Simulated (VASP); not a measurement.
Calculation: LDA (Ceperley-Alder, Perdew-Zunger), VASP's LDA PAW potentials (set 64) (plane waves; VASP).

VASP ran on this input.

POSCAR:
```
BAs
1.0
  0.0000000000   2.3552586015   2.3552586015
  2.3552586015   0.0000000000   2.3552586015
  2.3552586015   2.3552586015   0.0000000000
B As
1 1
Cartesian
  0.0000000000   0.0000000000   0.0000000000
  1.1776293008   1.1776293008   1.1776293008
```

**KPOINTS**
```
Regular mesh
0
gamma
  10 10 10
```

### INCAR
```
! general
SYSTEM  =BAs
PREC    =Accurate
ENCUT   =520   ! plane-wave cut-off (eV)
LREAL   =.FALSE.   ! projection in real space or not
LASPH   =.TRUE.   ! aspherical one-centre terms

! electronic loop
EDIFF   =1E-8   ! SCF stop (eV)
NELM    =100
ALGO    =Normal   ! blocked Davidson
LMAXMIX =4

! smearing
ISMEAR  =0   ! Gaussian
SIGMA   =0.01

! output
LWAVE   =.FALSE.
LCHARG  =.FALSE.

! other
LEPSILON=.TRUE.
```

POTCAR, in this order: B As (LDA.64 set). Program: vasp_std.

Output

OUTCAR:
```
 ion  position               nearest neighbor table
   1  0.000  0.000  0.000-   2 2.04   2 2.04   2 2.04   2 2.04
   2  0.250  0.250  0.250-   1 2.04   1 2.04   1 2.04   1 2.04
  LATTYP: Found a face centered cubic cell.
 ALAT       =     4.7105172030
 Subroutine PRICEL returns:
 Original cell was already a primitive cell.
 Subroutine GETGRP returns: Found 24 space group operations
The static configuration has the point symmetry T_d .
The dynamic configuration has the point symmetry T_d .
 Subroutine INISYM returns: Found 24 space group operations
 Subroutine IBZKPT returns following result:
 Found     47 irreducible k-points:

 Following reciprocal coordinates:
            Coordinates               Weight
  0.000000  0.000000  0.000000      1.000000
  0.100000  0.000000  0.000000      8.000000
  0.200000  0.000000  0.000000      8.000000
  0.300000  0.000000  0.000000      8.000000
  0.400000  0.000000  0.000000      8.000000
  0.500000  0.000000  0.000000      4.000000
  0.100000  0.100000  0.000000      6.000000
  0.200000  0.100000  0.000000     24.000000
  0.300000  0.100000  0.000000     24.000000
  0.400000  0.100000  0.000000     24.000000
  0.500000  0.100000  0.000000     24.000000
 -0.400000  0.100000  0.000000     24.000000
 -0.300000  0.100000  0.000000     24.000000
 -0.200000  0.100000  0.000000     24.000000
 -0.100000  0.100000  0.000000     12.000000
  0.200000  0.200000  0.000000      6.000000
  0.300000  0.200000  0.000000     24.000000
  0.400000  0.200000  0.000000     24.000000
  0.500000  0.200000  0.000000     24.000000
 -0.400000  0.200000  0.000000     24.000000
 -0.300000  0.200000  0.000000     24.000000
 -0.200000  0.200000  0.000000     12.000000
  0.300000  0.300000  0.000000      6.000000
  0.400000  0.300000  0.000000     24.000000
  0.500000  0.300000  0.000000     24.000000
 -0.400000  0.300000  0.000000     24.000000
 -0.300000  0.300000  0.000000     12.000000
  0.400000  0.400000  0.000000      6.000000
  0.500000  0.400000  0.000000     24.000000
 -0.400000  0.400000  0.000000     12.000000
  0.500000  0.500000  0.000000      3.000000
  0.300000  0.200000  0.100000     24.000000
  0.400000  0.200000  0.100000     48.000000
  0.500000  0.200000  0.100000     48.000000
 -0.400000  0.200000  0.100000     24.000000
  0.400000  0.300000  0.100000     24.000000
  0.500000  0.300000  0.100000     48.000000
 -0.400000  0.300000  0.100000     48.000000
 -0.300000  0.300000  0.100000     48.000000
 -0.200000  0.300000  0.100000     24.000000
 Subroutine IBZKPT_HF returns following result:
   k-points           NKPTS =     47   k-points in BZ     NKDIM =     47   number of bands    NBANDS=      8
   number of dos      NEDOS =    301   number of ions     NIONS =      2
   total plane-waves  NPLWV =  21952
   dimension x,y,z NGX =    28 NGY =   28 NGZ =   28
   dimension x,y,z NGXF=    56 NGYF=   56 NGZF=   56
   ions per type =               1   1
   PREC   = accura    normal or accurate (medium, high low for compatibility)
   ISTART =      0    job   : 0-new  1-cont  2-samecut
   ICHARG =      2    charge: 1-file 2-atom 10-const
   ISPIN  =      1    spin polarized calculation?
   LNONCOLLINEAR =      F non collinear calculations
   LSORBIT =      F    spin-orbit coupling
   INIWAV =      1    electr: 0-lowe 1-rand  2-diag
   ENCUT  =  520.0 eV  38.22 Ry    6.18 a.u.   6.19  6.19  6.19*2*pi/ulx,y,z
   NELM   =    100;   NELMIN=  2; NELMDL= -5     # of ELM steps
   EDIFF  = 0.1E-07   stopping-criterion for ELM
   LREAL  =      F    real-space projection
   NLSPLINE    = F    spline interpolate recip. space projectors
...
```

**OUTCAR**
```


 HEAD OF MICROSCOPIC STATIC DIELECTRIC TENSOR (INDEPENDENT PARTICLE, excluding Hartree and local field effects)
 ------------------------------------------------------
          10.099288    -0.000000     0.000000
          -0.000000    10.099288     0.000000
           0.000000    -0.000000    10.099288
 ------------------------------------------------------

 MACROSCOPIC STATIC DIELECTRIC TENSOR (including local field effects in DFT)
 ------------------------------------------------------
           9.679342     0.000000    -0.000000
           0.000000     9.679342    -0.000000
          -0.000000    -0.000000     9.679342
 ------------------------------------------------------

 PIEZOELECTRIC TENSOR (including local field effects)  for field in x, y, z        (e  Angst)
          XX          YY          ZZ          XY          YZ          ZX
  --------------------------------------------------------------------------------
  x    -0.00000     0.00000    -0.00000     0.00000     0.23287     0.00000
  y     0.00000    -0.00000    -0.00000     0.00000     0.00000     0.23287
  z     0.00000     0.00000    -0.00000     0.23287     0.00000     0.00000

 PIEZOELECTRIC TENSOR (including local field effects)  for field in x, y, z        (C/m^2)
          XX          YY          ZZ          XY          YZ          ZX
  --------------------------------------------------------------------------------
  x    -0.00000     0.00000    -0.00000     0.00000     0.14278     0.00000
  y     0.00000    -0.00000    -0.00000     0.00000     0.00000     0.14278
  z     0.00000     0.00000    -0.00000     0.14278     0.00000     0.00000

 BORN EFFECTIVE CHARGES (including local field effects) (in |e|, cummulative output)
 ---------------------------------------------------------------------------------
 ion    1
    1    -0.62027    -0.00000     0.00000
    2     0.00000    -0.62027    -0.00000
    3     0.00000     0.00000    -0.62027
 ion    2
    1     0.62027     0.00000    -0.00000
    2    -0.00000     0.62027     0.00000
    3    -0.00000     0.00000     0.62027
```
(Selected blocks of OUTCAR.)

**OUTCAR**
```
 val. band max:        6.6397337457   @ k =   0.0000   0.0000   0.0000

 cond. band min:       7.7241185233   @ k =   0.4000   0.4000   0.0000


 Fermi energy:         6.6902377775

 k-point     1 :       0.0000    0.0000    0.0000
  band No.  band energies     occupation
      1      -9.1246      2.00000
      2       6.6397      2.00000
      3       6.6397      2.00000
      4       6.6397      2.00000
      5       9.9444      0.00000
      6       9.9444      0.00000
      7       9.9444      0.00000
      8      11.8756      0.00000

 k-point     2 :       0.1000    0.0000    0.0000
  band No.  band energies     occupation
      1      -8.9545      2.00000
      2       5.2250      2.00000
      3       6.3235      2.00000
      4       6.3235      2.00000
      5      10.1665      0.00000
      6      10.3585      0.00000
      7      10.3585      0.00000
      8      12.6466      0.00000

 k-point     3 :       0.2000    0.0000    0.0000
  band No.  band energies     occupation
      1      -8.4521      2.00000
      2       2.7975      2.00000
      3       5.7258      2.00000
      4       5.7258      2.00000
      5      10.0335      0.00000
      6      11.0947      0.00000
      7      11.0947      0.00000
      8      14.1106      0.00000

 k-point     4 :       0.3000    0.0000    0.0000
  band No.  band energies     occupation
      1      -7.6526      2.00000
      2       0.4309      2.00000
      3       5.2004      2.00000
      4       5.2004      2.00000
      5       9.8012      0.00000
      6      11.4862      0.00000
      7      11.4862      0.00000
      8      15.1880      0.00000

 k-point     5 :       0.4000    0.0000    0.0000
  band No.  band energies     occupation
      1      -6.6870      2.00000
      2      -1.5202      2.00000
      3       4.8642      2.00000
      4       4.8642      2.00000
      5       9.6408      0.00000
      6      11.4885      0.00000
      7      11.4885      0.00000
...
```

The compound is BAs in the zinc blende structure. This cell is one point of a volume scan, at 0.98 of the reference volume.
